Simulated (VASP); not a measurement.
Output of a VASP run:

OSZICAR:
```
       N       E                     dE             d eps       ncg     rms          rms(c)
DAV:   1     0.183084768768E+03    0.18308E+03   -0.12219E+04  2432   0.128E+03
DAV:   2    -0.191737833348E+02   -0.20226E+03   -0.19052E+03  2240   0.278E+02
DAV:   3    -0.282175818667E+02   -0.90438E+01   -0.87442E+01  2352   0.802E+01
DAV:   4    -0.283134977809E+02   -0.95916E-01   -0.95875E-01  2556   0.828E+00
DAV:   5    -0.283163314341E+02   -0.28337E-02   -0.28336E-02  2636   0.123E+00    0.231E+01
DAV:   6    -0.258165226412E+02    0.24998E+01   -0.27751E+01  2396   0.781E+01    0.124E+01
DAV:   7    -0.251239634058E+02    0.69256E+00   -0.37597E+00  2448   0.285E+01    0.593E+00
DAV:   8    -0.251093581761E+02    0.14605E-01   -0.88276E-02  2844   0.589E+00    0.340E+00
DAV:   9    -0.251509622363E+02   -0.41604E-01   -0.21164E-01  2568   0.115E+01    0.394E+00
DAV:  10    -0.250737479040E+02    0.77214E-01   -0.13777E-01  2604   0.997E+00    0.858E-01
DAV:  11    -0.250725233926E+02    0.12245E-02   -0.70293E-03  2844   0.113E+00    0.317E-01
DAV:  12    -0.250721303951E+02    0.39300E-03   -0.11455E-03  3456   0.699E-01    0.495E-02
DAV:  13    -0.250721466409E+02   -0.16246E-04   -0.18710E-04  2340   0.144E-01    0.254E-02
DAV:  14    -0.250721496588E+02   -0.30179E-05   -0.83753E-06  2836   0.315E-02    0.126E-02
DAV:  15    -0.250721487099E+02    0.94897E-06   -0.29574E-06  1972   0.238E-02
   1 F= -.25072149E+02 E0= -.25023618E+02  d E =-.970623E-01  mag=     4.8472
```

### OUTCAR
```
------------------------ aborting loop because EDIFF is reached ----------------------------------------
  FORCE on cell =-STRESS in cart. coord.  units (eV):
  Direction    XX          YY          ZZ          XY          YZ          ZX
  --------------------------------------------------------------------------------------
  Total        1.5579064      1.5579064      1.5579064      0.0000000      0.0000000      0.0000000
  in kB       57.6998515     57.6998515     57.6998515      0.0000000      0.0000000      0.0000000
  external PRESSURE =      57.6998515 kB  Pullay stress =       0.0000000 kB
  volume of cell :       43.26
      direct lattice vectors                 reciprocal lattice vectors
     3.510420000  0.000000000  0.000000000     0.284866198  0.000000000  0.000000000
     0.000000000  3.510420000  0.000000000     0.000000000  0.284866198  0.000000000
     0.000000000  0.000000000  3.510420000     0.000000000  0.000000000  0.284866198
 POSITION                                       TOTAL-FORCE (eV/Angst)
 -----------------------------------------------------------------------------------
      0.00000      0.00000      0.00000         0.000000      0.000000      0.000000
      0.00000      1.75521      1.75521         0.000000      0.000000      0.000000
      1.75521      0.00000      1.75521         0.000000      0.000000      0.000000
      1.75521      1.75521      0.00000         0.000000      0.000000      0.000000
 -----------------------------------------------------------------------------------
    total drift:                               -0.000000      0.000000     -0.000000
  FREE ENERGIE OF THE ION-ELECTRON SYSTEM (eV)
  ---------------------------------------------------
  free  energy   TOTEN  =       -25.0721487099 eV

  energy  without entropy=      -24.9750864304  energy(sigma->0) =      -25.02361757

 total charge

# of ion       s       p       d       tot
------------------------------------------
    1        0.486   0.528   6.130   7.144
    2        0.518   0.538   8.321   9.377
    3        0.518   0.538   8.321   9.377
    4        0.518   0.538   8.321   9.377
--------------------------------------------------
tot          2.040   2.142  31.092  35.274

 magnetization (x)

# of ion       s       p       d       tot
------------------------------------------
    1        0.012   0.001   2.865   2.878
    2       -0.014  -0.043   0.719   0.662
    3       -0.014  -0.043   0.719   0.662
    4       -0.014  -0.043   0.719   0.662
--------------------------------------------------
tot         -0.031  -0.129   5.023   4.863
```
(Selected blocks of OUTCAR.)

POSCAR:
```
FeNi3
1
    3.5104200000     0.0000000000     0.0000000000
    0.0000000000     3.5104200000     0.0000000000
    0.0000000000     0.0000000000     3.5104200000
Fe Ni
1 3
Direct
  0.0000000000   0.0000000000   0.0000000000
  0.0000000000   0.5000000000   0.5000000000
  0.5000000000   0.0000000000   0.5000000000
  0.5000000000   0.5000000000   0.0000000000
```

Problem. Write an INCAR and KPOINTS that could have produced this output.

Solution. Several could match; the one computed here: the input of the run itself, PBE GGA, plane waves, VASP's PBE PAW potentials (set 64).

**KPOINTS**
```
Regular mesh
0
gamma
 6 6 6
```

**INCAR**
```
# general
SYSTEM  = FeNi3
PREC    = Accurate
ENCUT   = 300
LREAL   = F
LASPH   = T

# electronic loop
EDIFF   = 1E-6
NELM    = 100
ALGO    = Normal
LMAXMIX = 4

# smearing
ISMEAR  = -1
SIGMA   = 0.1

# functional
GGA     = PE

# spin
ISPIN   = 2

# ions
ISIF    = 2

# output
LWAVE   = F
LCHARG  = F
LORBIT  = 11
```

POTCAR, in this order: Fe Ni (PBE.64 set). Program: vasp_std. The INCAR's line for the spin-polarised start is left out here.

At this cut-off the stress carries a Pulay error, which pulls relaxed volumes low. The run has a spin-polarised start.

The structure comes from a computed database's FeNi3 entry; how it stands against other phases isn't given here. The cell was not relaxed at this level.
